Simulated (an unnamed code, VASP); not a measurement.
# SnO in two plane-wave programs

Aim: how closely do two programs agree when they are given the same cell, functional and k mesh? The cell is generated by rule, not measured, and may not be a known phase. The cell is taken from a series of runs on this material, whose earlier steps may have relaxed, scaled, displaced or heated it; both programs get it as it stands.

Method: plane waves, with VASP 6.6.1 beside it; PBEsol, in the unnamed code.

The structure was built from a prototype and need not be the compound's stable phase.

## 1. Set-up

The structure is hexagonal, space group P6_3mc (No. 186). The conventional cell has a = 4.087 Å, b = 4.087 Å, c = 5.390 Å, α = 90.00°, β = 90.00°, γ = 120.00°. Sn has 4 O at 2.20 to 2.41 Å nearest. O has 4 Sn at 2.20 to 2.41 Å nearest. Farther neighbours and most contacts between anions are not listed.

## 2. VASP: relaxation of cell and atoms, PBEsol

The relaxed volume is the usual yardstick between codes: in a stiff, nearly cubic crystal its relative difference is about their pressure difference at one cell divided by the bulk modulus.

Lines of VASP's logs that name or quote its potential files are left out.

INCAR reads:

```
SYSTEM = SnO
PREC = Accurate
ENCUT = 600
EDIFF = 1E-07
NELM = 120
ISMEAR = 0
SIGMA = 0.01
LREAL = .FALSE.
ALGO = Normal
GGA = PS
NBANDS = 26
LORBIT = 11
LWAVE = .FALSE.
LCHARG = .FALSE.
ISIF = 3
IBRION = 2
NSW = 80
EDIFFG = -0.005
LASPH = .TRUE.
GGA_COMPAT = .FALSE.
NELMIN = 4
EFERMI = MIDGAP
KPAR = 2
```

POSCAR reads:

```
SnO
1.0
    4.0871300000      0.0000030000      0.0000000000
   -2.0435680000      3.5395570000      0.0000000000
    0.0000000000      0.0000000000      5.3898080000
Sn O
2 2
Direct
    0.3333334745      0.6666666667      0.9836843910
    0.6666668079      0.3333333333      0.4836843910
    0.3333334745      0.6666666667      0.3913154235
    0.6666668079      0.3333333333      0.8913154235
```

KPOINTS reads:

```
Automatic mesh
0
Gamma
10 10 4
0 0 0
```

The projector-augmented-wave data sets are Sn_d and O (PBE family, release 64).

On the command line:

```bash
$ mpirun -np 2 vasp_std
```

Numbers of over 12 decimals in the logs are rounded to 6 here.

The program printed:

```text
[banner, memory and clock lines left out]
running    2 mpi-ranks, on    1 nodes
 distrk:  each k-point on    1 cores,    2 groups
 distr:  one band on    1 cores,    1 groups

 POSCAR found type information on POSCAR SnO
 POSCAR found :  2 types and       4 ions
|                                                                             |
|               ----> ADVICE to this user running VASP <----                  |
|                                                                             |
|     You enforced a specific xc type in the INCAR file but a different       |
|     [... a line on the potential file left out ...]
|     I HOPE YOU KNOW WHAT YOU ARE DOING!                                     |
|                                                                             |

 LDA part: xc-table for (Slater+PW92), standard interpolation
 POSCAR, INCAR and KPOINTS ok, starting setup
 FFT: planning ... GRIDC
 FFT: planning ... GRID_SOFT
 FFT: planning ... GRID
 WAVECAR not read
 entering main loop
       N       E                     dE             d eps       ncg     rms          rms(c)
DAV:   1     0.443120918710E+03    0.44312E+03   -0.22234E+04  2228   0.246E+03
DAV:   2     0.474276308545E+02   -0.39569E+03   -0.38550E+03  2288   0.576E+02
DAV:   3    -0.221101758809E+02   -0.69538E+02   -0.67758E+02  2584   0.202E+02
DAV:   4    -0.259560287010E+02   -0.38459E+01   -0.38164E+01  2384   0.498E+01
DAV:   5    -0.260590822974E+02   -0.10305E+00   -0.10293E+00  2422   0.871E+00    0.111E+01
DAV:   6    -0.228770043005E+02    0.31821E+01   -0.21327E+01  3402   0.522E+01    0.662E+00
DAV:   7    -0.225055550457E+02    0.37145E+00   -0.35326E+00  2540   0.110E+01    0.225E+00
DAV:   8    -0.224641469095E+02    0.41408E-01   -0.37247E-01  2190   0.398E+00    0.651E-01
DAV:   9    -0.224529749372E+02    0.11172E-01   -0.41112E-02  3592   0.157E+00    0.206E-01
DAV:  10    -0.224540920606E+02   -0.11171E-02   -0.90092E-03  2922   0.775E-01    0.158E-01
DAV:  11    -0.224536677188E+02    0.42434E-03   -0.23003E-03  3272   0.348E-01    0.175E-02
DAV:  12    -0.224536976045E+02   -0.29886E-04   -0.18987E-04  2246   0.987E-02    0.172E-02
DAV:  13    -0.224536935536E+02    0.40509E-05   -0.27244E-05  3102   0.367E-02    0.701E-03
DAV:  14    -0.224536932829E+02    0.27077E-06   -0.24483E-06  2466   0.939E-03    0.484E-03
DAV:  15    -0.224536929266E+02    0.35622E-06   -0.87201E-07  2466   0.725E-03    0.378E-04
DAV:  16    -0.224536929328E+02   -0.61618E-08   -0.44745E-08  1102   0.204E-03
   1 F= -.22453693E+02 E0= -.22453693E+02  d E =-.224537E+02
[...]
2 F= -.22453879E+02 E0= -.22453879E+02  d E =-.185669E-03
[...]
3 F= -.22453883E+02 E0= -.22453883E+02  d E =-.190423E-03
 curvature:  -0.59 expect dE=-0.578E-04 dE for cont linesearch -0.319E-08
 trial: gam= 0.30518 g(F)=  0.703E-05 g(S)=  0.903E-04 ort =-0.132E-05 (trialstep = 0.104E+01)
 search vector abs. value=  0.127E-03
 bond charge predicted
       N       E                     dE             d eps       ncg     rms          rms(c)
DAV:   1    -0.224550062536E+02   -0.11228E-02   -0.38119E-02  2724   0.225E+00    0.216E-01
DAV:   2    -0.224541661320E+02    0.84012E-03   -0.47445E-03  2352   0.593E-01    0.829E-02
DAV:   3    -0.224539893506E+02    0.17678E-03   -0.59459E-04  2880   0.330E-01    0.420E-02
DAV:   4    -0.224539411395E+02    0.48211E-04   -0.17750E-04  3018   0.181E-01    0.102E-02
DAV:   5    -0.224539413006E+02   -0.16116E-06   -0.28619E-05  2742   0.484E-02    0.514E-03
DAV:   6    -0.224539413145E+02   -0.13854E-07   -0.22667E-06  2614   0.137E-02    0.177E-03
DAV:   7    -0.224539414732E+02   -0.15871E-06   -0.27621E-07  1642   0.437E-03    0.755E-04
DAV:   8    -0.224539414344E+02    0.38838E-07   -0.42734E-08  1094   0.226E-03
   4 F= -.22453941E+02 E0= -.22453941E+02  d E =-.580789E-04
 trial-energy change:   -0.000058  1 .order   -0.000057   -0.000101   -0.000013
 step:   1.1822(harm=  1.1946)  dis= 0.00088  next Energy=   -22.453942 (dE=-0.590E-04)
 reached required accuracy - stopping structural energy minimisation
```

Hardware: 2 MPI ranks of Intel Xeon Platinum 8581C at 2.10GHz (Emerald Rapids), shared host.

OUTCAR, selected parts (step 2):

```text
ion  position               nearest neighbor table
   1  0.333  0.667  0.984-   3 2.20   4 2.41   4 2.41   4 2.41   2 3.58   2 3.58   2 3.58   2 3.58
                             2 3.58   2 3.58
   2  0.667  0.333  0.484-   4 2.20   3 2.41   3 2.41   3 2.41   1 3.58   1 3.58   1 3.58   1 3.58
                             1 3.58   1 3.58
   3  0.333  0.667  0.391-   1 2.20   2 2.41   2 2.41   2 2.41
   4  0.667  0.333  0.891-   2 2.20   1 2.41   1 2.41   1 2.41

  LATTYP: Found a hexagonal cell.
 ALAT       =     4.0871300000
 C/A-ratio  =     1.3187268328

 Subroutine GETGRP returns: Found 12 space group operations
 (whereof  6 operations were pure point group operations)

The static configuration has the point symmetry C_3v.
 The point group associated with its full space group is C_6v.

 Found     42 irreducible k-points:

   k-points           NKPTS =     42   k-points in BZ     NKDIM =     42   number of bands    NBANDS=     26

   dimension x,y,z NGX =    36 NGY =   36 NGZ =   48
   dimension x,y,z NGXF=    72 NGYF=   72 NGZF=   96

   ENCUT  =  600.0 eV  44.10 Ry    6.64 a.u.   8.16  8.16 10.76*2*pi/ulx,y,z

   NELECT =      40.0000    total number of electrons

 k-points in reciprocal lattice and weights: Automatic mesh
   0.00000000  0.00000000  0.00000000       0.003
   0.10000000  0.00000000  0.00000000       0.015
   0.20000000  0.00000000  0.00000000       0.015
   0.30000000  0.00000000  0.00000000       0.015
   0.40000000 -0.00000000  0.00000000       0.015
   0.50000000  0.00000000  0.00000000       0.007
   0.10000000  0.10000000  0.00000000       0.015
   0.20000000  0.10000000  0.00000000       0.030
   0.30000000  0.10000000  0.00000000       0.030
[...]
0.40000000  0.20000000  0.50000000       0.015
   0.30000000  0.30000000  0.50000000       0.015

 average (electrostatic) potential at core
       1-100.8053       2-100.8053       3 -69.7574       4 -69.7574

 E-fermi :   6.4155

 k-point     1 :       0.0000    0.0000    0.0000
  band No.  band energies     occupation
    ...
     16       1.5837      2.00000
     17       2.3965      2.00000
     18       2.4183      2.00000
     19       2.4183      2.00000
     20       2.7734      2.00000
     21       9.1116      0.00000
     22       9.5266      0.00000
     23       9.5266      0.00000
     24      10.4298      0.00000
     25      10.4298      0.00000
    ...

 k-point     2 :       0.1000    0.0000    0.0000
  band No.  band energies     occupation
    ...
     16       1.4983      2.00000
     17       2.3205      2.00000
     18       2.3966      2.00000
     19       2.6643      2.00000
     20       3.2826      2.00000
     21       9.0297      0.00000
     22       9.1368      0.00000
     23       9.6502      0.00000
     24      10.1451      0.00000
     25      10.5159      0.00000
    ...

 k-point     3 :       0.2000    0.0000    0.0000
  band No.  band energies     occupation
    ...
     16       1.2938      2.00000
     17       2.1479      2.00000
     18       2.3301      2.00000
     19       3.1889      2.00000
     20       4.0657      2.00000
     21       8.2542      0.00000
     22       9.1258      0.00000
     23       9.6131      0.00000
     24       9.9596      0.00000
     25      10.7284      0.00000
    ...

  Total       -0.0000199     -0.0000199     -0.0165245      0.0000000      0.0000000      0.0000000
  in kB       -0.0004083     -0.0004083     -0.3396884      0.0000000      0.0000000      0.0000000
  external PRESSURE =      -0.1135017 kB  Pullay stress =       0.0000000 kB

  energy-cutoff  :      600.00
  volume of cell :       77.94
      direct lattice vectors                 reciprocal lattice vectors
     4.083405585  0.000002998  0.000000000     0.244893522  0.141389605 -0.000000000
    -2.041705790  3.536331563  0.000000000    -0.000000208  0.282778794 -0.000000000
     0.000000000  0.000000000  5.397359577     0.000000000 -0.000000000  0.185275779

 POSITION                                       TOTAL-FORCE (eV/Angst)
 -----------------------------------------------------------------------------------
     -0.00000      2.35756      5.30673        -0.000000     -0.000000     -0.003491
      2.04170      1.17878      2.60805        -0.000000      0.000000     -0.003491
     -0.00000      2.35756      2.11464         0.000000      0.000000      0.003491
      2.04170      1.17878      4.81332         0.000000     -0.000000      0.003491
 -----------------------------------------------------------------------------------
    total drift:                               -0.001174     -0.000082     -0.000753

  FREE ENERGIE OF THE ION-ELECTRON SYSTEM (eV)
  ---------------------------------------------------
  free  energy   TOTEN  =       -22.4539414344 eV

  energy  without entropy=      -22.4539414344  energy(sigma->0) =      -22.45394143

 reached required accuracy - stopping structural energy minimisation

 total charge
# of ion       s       p       d       tot
------------------------------------------
    1        1.373   0.669  10.024  12.067
    2        1.373   0.669  10.024  12.067
    3        1.601   3.288   0.000   4.889
    4        1.601   3.288   0.000   4.889
--------------------------------------------------
tot          5.947   7.914  20.049  33.910

[... 3 further parts left out ...]
```

CONTCAR:

```
SnO
   1.00000000000000
     4.0834055852640017    0.0000029976889681    0.0000000000000000
    -2.0417057895321422    3.5363315631300347    0.0000000000000000
     0.0000000000000000    0.0000000000000000    5.3973595770697020
  Sn              O
     2     2
Direct
     0.3333334745000016    0.6666666667000030    0.9832081789427458
     0.6666668079000004    0.3333333332999970    0.4832081789427459
     0.3333334745000016    0.6666666667000030    0.3917916355572476
     0.6666668079000004    0.3333333332999970    0.8917916355572548
```

The run keeps the 12 symmetry operations of its start, so it cannot find a distortion of lower symmetry.

[end of part 1 of 2]

[Lines on the potential files, build, host, timing and source positions are cut from VASP's logs without a mark.]

[Logs are printed without paths, hosts, clocks, repeated set-up lines and the standing remarks that a program may print on its own settings, such as how far it seeks lower states.]

[Hosts, paths, dates, database ids (printed as entryN), source tags and the programs' standing remarks are cut or masked in the printed files.]

[VASP runs that did not converge can be left out without a line of their own.]
